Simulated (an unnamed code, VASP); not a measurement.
# Cross-check of HfTe2 between VASP and the unnamed code, part 2 of 2

Aim: how closely do two programs agree when they are given the same cell, functional and k mesh? The cell is generated by rule, not measured, and may not be a known phase. The cell is taken from a series of runs on this material, whose earlier steps may have relaxed, scaled, displaced or heated it; both programs get it as it stands.

VASP 6.6.1 and the unnamed code.

So far: The starting structure; VASP: relaxation of cell and atoms, PBEsol.

The structure was built from a prototype and need not be the compound's stable phase.

## Step 3: unnamed code: relaxation of cell and atoms, PBEsol

Level of this step: the unnamed code beside VASP: Kohn-Sham DFT, plane waves, PBEsol (unnamed code).

The unnamed code runs on its PAW soft_1 files.

The same cell, functional, mesh and smearing now go to the unnamed code, which takes its cutoff from its data sets.

File input.yaml:

```yaml
crystal:
  lattice:
    - [0.0, 0.0, -6.9883849353]
    - [6.9883849353, 0.0, 0.0]
    - [3.4941924676, -6.9883849353, -3.4941924676]
  atoms:
    - { symbol: Hf, position: [0.5, 0.5, 0.0] }
    - { symbol: Hf, position: [0.0, 0.0, 0.0] }
    - { symbol: Hf, position: [0.25, 0.75, 0.5] }
    - { symbol: Hf, position: [0.75, 0.25, 0.5] }
    - { symbol: Te, position: [0.625, 0.6450332411, 0.25] }
    - { symbol: Te, position: [0.125, 0.1049667589, 0.25] }
    - { symbol: Te, position: [0.3549667589, 0.875, 0.75] }
    - { symbol: Te, position: [0.8950332411, 0.375, 0.75] }
    - { symbol: Te, position: [0.3950332411, 0.375, 0.75] }
    - { symbol: Te, position: [0.8549667589, 0.875, 0.75] }
    - { symbol: Te, position: [0.125, 0.6049667589, 0.25] }
    - { symbol: Te, position: [0.625, 0.1450332411, 0.25] }
kpoints:
  mp_grid: { grid: [6, 6, 6] }
hamiltonian:
  xc: pbesol
  pseudopotentials: { kind: paw, paw: { folder: soft_1 }, xc_functional: pbe }
scf:
  occupations: { method: methfessel_paxton, width: 0.2 }
output:
  forces: true
  stress: true
  eigenvalues: true
relax:
  adjacent_minimum: "off"
  f_tol: 0.002
  max_steps: 120
  cell: { stress_tol: 0.03 }
```

The run is started by

```
dft run input.yaml --threads 4 --pin off --max-ram 10240MiB --backend cpu --events-out ev --progress --plain --runs-dir out
```

Numbers of over 12 decimals in the logs are rounded to 6 here.

Log:

```text
Engine: dft, aarch64-unknown-linux-gnu
Pseudopotentials: kind: paw
Pseudopotential: Hf, paw, valence charge 26, recommended cutoff 420 eV (normal), soft_1/Hf.paw
Pseudopotential: Te, paw, valence charge 16, recommended cutoff 420 eV (normal), soft_1/Te.paw
Functional definition: PBEsol
  exchange = pbesol_x
  correlation = pbesol_c
Crystal: 12 atoms, lattice volume = 341.295 Å³
Basis set: ecut = 420 eV, 6643 PW (Γ), exchange–correlation on 96×96×120 points (8 copies of the dense FFT grid, shifted against one another)
Bands: 140, of which v1, the nominal top of the filled ones, is band 116 counted from 1 (115 counted from 0)
Symmetry: 16 space group operations
Space group: I41/acd (ITA 142), of the structure as read, at distance tolerance 7.0e-5 Å
k-points: 30 of 216
Non-local potential: Hf, projectors of the file, l = 0: 3, l = 1: 2, l = 2: 2, l = 3: 3
Non-local potential: Te, projectors of the file, l = 0: 2, l = 1: 2, l = 2: 2, l = 3: 1
PAW form: soft (Blöchl's): semilocal exchange-correlation on the pseudo side does not see the compensation charge
PAW frozen core: Hf, regenerated for the run's functional, and the local potential with it (the file was generated under x = pbe(κ = 0.804, μ = 0.219515), c = pbe(β = 0.066725))
PAW frozen core: Te, regenerated for the run's functional, and the local potential with it (the file was generated under x = pbe(κ = 0.804, μ = 0.219515), c = pbe(β = 0.066725))
PAW one-centre angular grid: Hf, 590 points (default); XC on 64 Gauss nodes
PAW one-centre angular grid: Te, 590 points (default); XC on 64 Gauss nodes
Initial density: superposition of atomic densities (chi_scale 0.1, normalization cell, long waves kept (reshape's long-wave potential 0.00 eV rms))
Initial wavefunctions: pseudopotential atomic-orbital guess
Functional: x = pbesol(κ = 0.804, μ = 0.123457), c = pbesol(β = 0.046)
SCF iter   1: F=—  HF=-117623.014693 eV  |F-HF|=—  |Δ(HF+E_count)|=         —  Δρ=7.97e-2  dr2=5.53e1  ethr=3.10e-3  ⟨swp⟩=5.9  Hψ=14501  notcnv=0
preconditioner: auto → LDOS  [metal: Δε(μ)=0.005 eV  Ē_g=12.548 eV  σ=0.200 eV  W_gap=0.02  n_scr=104 (ndim 8)  ℏωp=22.0 eV  f_vac=0.048  D(μ)=22.90/eV (n_scr^D=234)  β→1.0]
SCF iter   2: F=—  HF=-117615.263112 eV  |F-HF|=—  |Δ(HF+E_count)|=    7.75e0  S|Δr|=    0.00e0  Δρ=4.27e-2  dr2=6.50e0  ethr=3.10e-3  ⟨swp⟩=4.0  Hψ=9094  notcnv=0  defer=331
SCF iter   3: F=—  HF=-117613.342307 eV  |F-HF|=—  |Δ(HF+E_count)|=    1.92e0  S|Δr|=    0.00e0  Δρ=8.32e-3  dr2=2.54e-1  ethr=2.80e-3  ⟨swp⟩=2.6  Hψ=8426  notcnv=0  defer=321
SCF iter   4: F=—  HF=-117613.188603 eV  |F-HF|=—  |Δ(HF+E_count)|=   1.54e-1  S|Δr|=    0.00e0  Δρ=5.74e-3  dr2=1.28e-1  ethr=1.09e-4  ⟨swp⟩=2.0  Hψ=7419  notcnv=0  defer=321
SCF iter   5: F=—  HF=-117613.131124 eV  |F-HF|=—  |Δ(HF+E_count)|=   5.75e-2  S|Δr|=    0.00e0  Δρ=1.26e-3  dr2=6.91e-3  ethr=5.52e-5  ⟨swp⟩=2.0  Hψ=7397  notcnv=0  defer=321
SCF iter   6: F=—  HF=-117613.130231 eV  |F-HF|=—  |Δ(HF+E_count)|=   8.93e-4  S|Δr|=    0.00e0  Δρ=3.55e-4  dr2=3.34e-4  ethr=2.98e-6  ⟨swp⟩=2.0  Hψ=7372  notcnv=0  defer=321
SCF iter   7: F=—  HF=-117613.130266 eV  |F-HF|=—  |Δ(HF+E_count)|=   3.47e-5  S|Δr|=    0.00e0  Δρ=4.20e-5  dr2=3.01e-6  ethr=1.44e-7  ⟨swp⟩=2.0  Hψ=7452  notcnv=0  defer=321
SCF iter   8: F=—  HF=-117613.130318 eV  |F-HF|=—  |Δ(HF+E_count)|=   5.28e-5  S|Δr|=    0.00e0  Δρ=7.35e-6  dr2=1.85e-7  ethr=1.30e-9  ⟨swp⟩=2.1  Hψ=6960  notcnv=0  defer=321
SCF iter   9: F=-117613.130319 eV  HF=-117613.130319 eV  |F-HF|=3.19e-8  |Δ(HF+E_count)|=   4.44e-8  S|Δr|=    0.00e0  Δρ=3.40e-6  dr2=4.09e-8  ethr=4.31e-11  ⟨swp⟩=12.2  Hψ=21449  notcnv=0
SCF 1 converged in 9 iterations: F = -117613.130319 eV  dr2 = 4.09e-8
  greatest PAW one-centre occupation: 0.998 electrons in one spin orbital (limit 2), on the Hf atom at site 3 (counted from 0), in its partial waves of l = 3
relax step   1: F+E_penalty+E_count = -117613.13031851 eV  Δ(F+E_penalty+E_count) = +0.000e0 eV  max|allowed force component| = 2.256e-2 eV/Å  Δτ_max = 0.0000 Å  P = +0.352 GPa  Ω = 341.295 Å³  (9 SCF iters, dr2 threshold 1.00e-7 eV, accepted)
Crystal: 12 atoms, lattice volume = 345.084 Å³
Basis set: ecut = 420 eV, 6779 PW (Γ), exchange–correlation on 96×96×120 points (8 copies of the dense FFT grid, shifted against one another)
Initial density: handed on by an earlier stage of this run
Initial wavefunctions: those handed on with the density
iter 1 solved again at ethr=7.85e-6 eV; its pass at ethr=3.10e-3 eV (dr2=1.82e-2 eV) is discarded
SCF iter   1: F=—  HF=-117613.135153 eV  |F-HF|=—  |Δ(HF+E_count)|=         —  Δρ=1.45e-3  dr2=1.93e-2  ethr=7.85e-6  ⟨swp⟩=2.3  Hψ=17263  notcnv=0
preconditioner: auto → LDOS  [metal: Δε(μ)=0.011 eV  Ē_g=11.272 eV  σ=0.200 eV  W_gap=0.05  n_scr=104 (ndim 8)  ℏωp=21.9 eV  f_vac=0.073  D(μ)=4.81/eV (n_scr^D=22)  β→1.0]
[...]
Free energy (F): -117613.134946 eV
Harris-Foulkes:  -117613.134946 eV  (|F-HF|=1.46e-11)
Internal energy: -117613.153759 eV  (E = F + TS)
E sigma→0 (E₀):  -117613.139649 eV
Entropy (-TS):   0.018813 eV (1.568 meV/atom)
Fermi energy:    12.131573 eV
--- Per-component energies (eV) ---
  E_band       = -2480.900649
  E_kinetic    = 3011.968147
  E_local      = -43351.902308  (includes V_loc(G=0)·N_el)
  E_nonlocal   = 814.183094
  E_hartree    = 21147.100927
  E_xc         = -2028.270094
  E_vxc        = -1831.306011  (∫ρ·V_xc dr)
  E_paw        = -67055.663870  (= ΣΔE_a)
  E_vpaw       = -3418.046822  (= ΣTr[D̂ρ^β])
  E_aug_tail   = 0.001037  (compensation charges beyond the density's cutoff)
  E_ewald      = -30158.573406
  E_core_change = 8.002715  (= ΣΔE_core)
  E_smearing   = 0.018813  (= −TS)
  E_closure    = -0.000000  (closes the sum)
  Σ components = -117613.134946   (vs F -117613.134946, Δ=0.00e0)
--- Forces (eV/Å), atoms counted from 1 ---
  atom   1  Hf    -0.00000000     0.00000000    -0.00000000
  atom   2  Hf     0.00000000    -0.00000000    -0.00000000
  atom   3  Hf     0.00000000    -0.00000000     0.00000000
  atom   4  Hf    -0.00000000     0.00000000     0.00000000
  atom   5  Te     0.00142902    -0.00000000    -0.00000000
  atom   6  Te    -0.00142902     0.00000000    -0.00000000
  atom   7  Te     0.00000000     0.00000000     0.00142902
  atom   8  Te    -0.00000000    -0.00000000    -0.00142902
  atom   9  Te    -0.00000000    -0.00000000    -0.00142902
  atom  10  Te     0.00000000     0.00000000     0.00142902
  atom  11  Te    -0.00142902     0.00000000     0.00000000
  atom  12  Te     0.00142902    -0.00000000     0.00000000
  max |Σ_I F_I| component: 1.39e-17 eV/Å
--- Stress (GPa, compression-positive) ---
        0.001102      -0.000000      -0.000000
       -0.000000       0.000487       0.000000
       -0.000000       0.000000       0.001102
  P = ⅓ Tr σ = 0.0009 GPa (0.009 kbar)
--- Band table (eV; the first three rows and the last of 30) ---
  k-point 0: bands = [... 112 lower, 11.7326, 11.8223, 11.9908, 12.1586, 12.1960, 12.4046, 12.8985, 12.9155, ... 20 higher]
  k-point 1: bands = [... 112 lower, 11.7265, 11.7265, 11.7861, 12.0935, 12.1804, 12.3448, 12.6766, 12.7884, ... 20 higher]
  k-point 2: bands = [... 112 lower, 11.3790, 11.5488, 11.6508, 11.6508, 11.7439, 12.1682, 12.2620, 12.6251, ... 20 higher]
  k-point 29: bands = [... 112 lower, 10.1357, 10.1357, 10.9802, 10.9802, 12.4687, 12.4687, 12.5062, 12.5062, ... 20 higher]
--- Relaxed structure (4 steps of the walk, 4 accepted, 1 SCFs on fresh bases) ---
  F+E_penalty+E_count = -117613.13494577 eV   max|allowed force component| = 1.429e-3 eV/Å   (the final SCF, on the basis selected at the relaxed cell)
  cell:  # Å, volume = 343.4633 Å³
    - [7.546612456171857e-19, -2.504869386101616e-11, -7.001981]
    - [7.001981, -2.5048693036761226e-11, -7.546612470341727e-19]
    - [3.500990, -7.005491, -3.500990]
  atoms:
    - { symbol: Hf, position: [0.500000, 0.5, 0] }
    - { symbol: Hf, position: [0, 0, 0] }
    - { symbol: Hf, position: [0.250000, 0.750000, 0.500000] }
    - { symbol: Hf, position: [0.75, 0.250000, 0.500000] }
    - { symbol: Te, position: [0.625, 0.648214, 0.25] }
    - { symbol: Te, position: [0.125000, 0.101786, 0.250000] }
    - { symbol: Te, position: [0.351786, 0.875000, 0.75] }
    - { symbol: Te, position: [0.898214, 0.375000, 0.750000] }
    - { symbol: Te, position: [0.398214, 0.375000, 0.750000] }
    - { symbol: Te, position: [0.851786, 0.875000, 0.750000] }
    - { symbol: Te, position: [0.125000, 0.601786, 0.250000] }
    - { symbol: Te, position: [0.625, 0.148214, 0.25] }
```

It took 2.2 min on 4 threads of Arm Neoverse V1, shared host; peak memory 1.8 GiB.

## Step 4: Side by side

Known differences besides the potentials themselves: the data sets hold 232 valence electrons in the unnamed code (on its PAW soft_1 files) and 88 in VASP; the cutoff is 420 eV in the unnamed code and 500 eV in VASP; the unnamed code makes its cores anew for this functional, VASP keeps those of its PBE data sets. Total energies have different zeros and are not compared.

Compared:

```csv
quantity,unnamed code,VASP,difference
volume (Å³),343.46,342.64,+0.24 %
"edge a after relaxation, in the typed setting (Å)",7.002,6.995,+0.10 %
"edge c after relaxation, in the typed setting (Å)",8.579,8.573,+0.06 %
```

## Step 5: Summary of results

```json
{
 "difference in volume (relaxation of cell and atoms, PBEsol)": "0.24 %"
}
```

The difference in volume is 0.24 % (relaxation of cell and atoms, PBEsol), within the 1.2 % picked in this series as the mark of a large difference, as far as the stopping tolerances let one tell. The data sets hold unlike numbers of valence electrons (232 in the unnamed code and 88 in VASP), so part of the differences may come from the potentials. Such differences can come from data sets, numerical settings and the points named under the comparisons, not from the functional's error against experiment.

[Lines on the potential files, build, host, timing and source positions are cut from VASP's logs without a mark.]

[Logs are printed without paths, hosts, clocks, repeated set-up lines and the standing remarks that a program may print on its own settings, such as how far it seeks lower states.]

[Hosts, paths, dates, database ids (printed as entryN), source tags and the programs' standing remarks are cut or masked in the printed files.]

[VASP runs that did not converge can be left out without a line of their own.]
